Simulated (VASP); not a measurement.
These are revTPSS meta-GGA, VASP's PBE PAW potentials (set 64) (plane waves; VASP 6.6.1) values and carry that method's errors.

VASP ran on this input.

File POSCAR:
```
Mg2Si
1
    0.0000000000     3.1702507277     3.1702507277
    3.1702507277     0.0000000000     3.1702507277
    3.1702507277     3.1702507277     0.0000000000
Mg Si
2 1
Direct
  0.2500000000   0.2500000000   0.2500000000
  0.7500000000   0.7500000000   0.7500000000
  1.0000000000   1.0000000000   1.0000000000
```

**KPOINTS**
```
Regular mesh
0
G
6 6 6
0 0 0
```

**INCAR**
```
SYSTEM  =  Mg2Si
PREC  =  Accurate; ENCUT  =  520; LREAL  =  .FALSE.
LASPH  =  .TRUE.
EDIFF  =  1E-7; NELM  =  100; ALGO  =  Normal
LMIXTAU  =  .TRUE.
ISMEAR  =  0; SIGMA  =  0.05
METAGGA  =  RTPSS
ISIF  =  2
LWAVE  =  .FALSE.; LCHARG  =  .FALSE.
```

POTCAR, in this order: Mg Si (PBE.64 set). Program: vasp_std.

The run wrote:

OSZICAR:
```
       N       E                     dE             d eps       ncg     rms          rms(c)
DAV:   1     0.670550676877E+01    0.67055E+01   -0.30909E+03   256   0.823E+02
DAV:   2    -0.119329179095E+02   -0.18638E+02   -0.17612E+02   376   0.103E+02
DAV:   3    -0.125657780702E+02   -0.63286E+00   -0.61098E+00   384   0.198E+01
DAV:   4    -0.125697588616E+02   -0.39808E-02   -0.39808E-02   440   0.169E+00
DAV:   5    -0.125697703514E+02   -0.11490E-04   -0.11489E-04   416   0.775E-02    0.493E+00
DAV:   6    -0.133524007648E+02   -0.78263E+00   -0.38830E+00   256   0.288E+01    0.333E+00
DAV:   7    -0.130462350820E+02    0.30617E+00   -0.11276E+00   304   0.917E+00    0.593E-01
DAV:   8    -0.132811404915E+02   -0.23491E+00   -0.38390E-01   256   0.819E+00    0.602E-01
DAV:   9    -0.132912064803E+02   -0.10066E-01   -0.60719E-02   264   0.373E+00    0.320E-01
DAV:  10    -0.133059246068E+02   -0.14718E-01   -0.50716E-02   288   0.273E+00    0.143E-01
DAV:  11    -0.133152353887E+02   -0.93108E-02   -0.23343E-02   256   0.154E+00    0.117E-01
DAV:  12    -0.133145878362E+02    0.64755E-03   -0.21873E-03   256   0.474E-01    0.625E-02
DAV:  13    -0.133157251675E+02   -0.11373E-02   -0.14667E-03   304   0.328E-01    0.198E-02
DAV:  14    -0.133157648156E+02   -0.39648E-04   -0.14819E-04   336   0.138E-01    0.158E-02
DAV:  15    -0.133157696794E+02   -0.48638E-05   -0.71887E-06   320   0.376E-02    0.176E-02
DAV:  16    -0.133157689921E+02    0.68721E-06   -0.69880E-06   328   0.171E-02    0.299E-03
DAV:  17    -0.133157696217E+02   -0.62952E-06   -0.29989E-06   272   0.177E-02    0.302E-03
DAV:  18    -0.133157697088E+02   -0.87143E-07   -0.64368E-08   288   0.285E-03
   1 F= -.13315770E+02 E0= -.13315561E+02  d E =-.417977E-03
```

### OUTCAR
```
------------------------ aborting loop because EDIFF is reached ----------------------------------------
  FORCE on cell =-STRESS in cart. coord.  units (eV):
  Direction    XX          YY          ZZ          XY          YZ          ZX
  --------------------------------------------------------------------------------------
  Total       -0.0159969     -0.0159969     -0.0159969      0.0000000      0.0000000     -0.0000000
  in kB       -0.4021940     -0.4021940     -0.4021940      0.0000000      0.0000000     -0.0000000
  external PRESSURE =      -0.4021940 kB  Pullay stress =       0.0000000 kB
  volume of cell :       63.73
      direct lattice vectors                 reciprocal lattice vectors
     0.000000000  3.170250728  3.170250728    -0.157716232  0.157716232  0.157716232
     3.170250728  0.000000000  3.170250728     0.157716232 -0.157716232  0.157716232
     3.170250728  3.170250728  0.000000000     0.157716232  0.157716232 -0.157716232
 POSITION                                       TOTAL-FORCE (eV/Angst)
 -----------------------------------------------------------------------------------
      1.58513      1.58513      1.58513         0.000000      0.000000      0.000000
      4.75538      4.75538      4.75538        -0.000000     -0.000000     -0.000000
      0.00000      0.00000      0.00000         0.000000     -0.000000      0.000000
 -----------------------------------------------------------------------------------
    total drift:                               -0.000000     -0.000000     -0.000000
  FREE ENERGIE OF THE ION-ELECTRON SYSTEM (eV)
  ---------------------------------------------------
  free  energy   TOTEN  =       -13.3157697088 eV

  energy  without entropy=      -13.3153517317  energy(sigma->0) =      -13.31556072
```
(Selected blocks of OUTCAR.)

OUTCAR:
```
 val. band max:        3.5941932494   @ k =   0.0000   0.0000   0.0000

 cond. band min:       3.6734690977   @ k =   0.5000   0.5000   0.0000


 Fermi energy:         3.6338311209

 k-point     1 :       0.0000    0.0000    0.0000
  band No.  band energies     occupation
      1      -5.6558      2.00000
      2       3.5942      1.73777
      3       3.5942      1.73777
      4       3.5942      1.73777
      5       5.5847      0.00000
      6       6.3162      0.00000
      7       6.3162      0.00000
      8       6.3162      0.00000

 k-point     2 :       0.1667    0.0000    0.0000
  band No.  band energies     occupation
      1      -5.4045      2.00000
      2       1.8859      2.00000
      3       3.3548      2.00000
      4       3.3548      2.00000
      5       5.6804      0.00000
      6       6.7144      0.00000
      7       6.7144      0.00000
      8       7.5311      0.00000

 k-point     3 :       0.3333    0.0000    0.0000
  band No.  band energies     occupation
      1      -4.7350      2.00000
      2      -0.1890      2.00000
      3       3.0290      2.00000
      4       3.0290      2.00000
      5       5.2262      0.00000
      6       6.5043      0.00000
      7       6.5043      0.00000
      8       8.6932      0.00000

 k-point     4 :       0.5000    0.0000    0.0000
  band No.  band energies     occupation
      1      -4.2074      2.00000
      2      -1.2126      2.00000
      3       2.9077      2.00000
      4       2.9077      2.00000
      5       5.0541      0.00000
      6       6.2232      0.00000
      7       6.2232      0.00000
      8       8.4751      0.00000

 k-point     5 :       0.1667    0.1667    0.0000
  band No.  band energies     occupation
      1      -5.3200      2.00000
      2       2.1376      2.00000
      3       2.8344      2.00000
      4       2.8344      2.00000
      5       5.5350      0.00000
      6       6.3565      0.00000
      7       7.5365      0.00000
...
```

The compound is Mg2Si in the antifluorite structure. It was relaxed first.
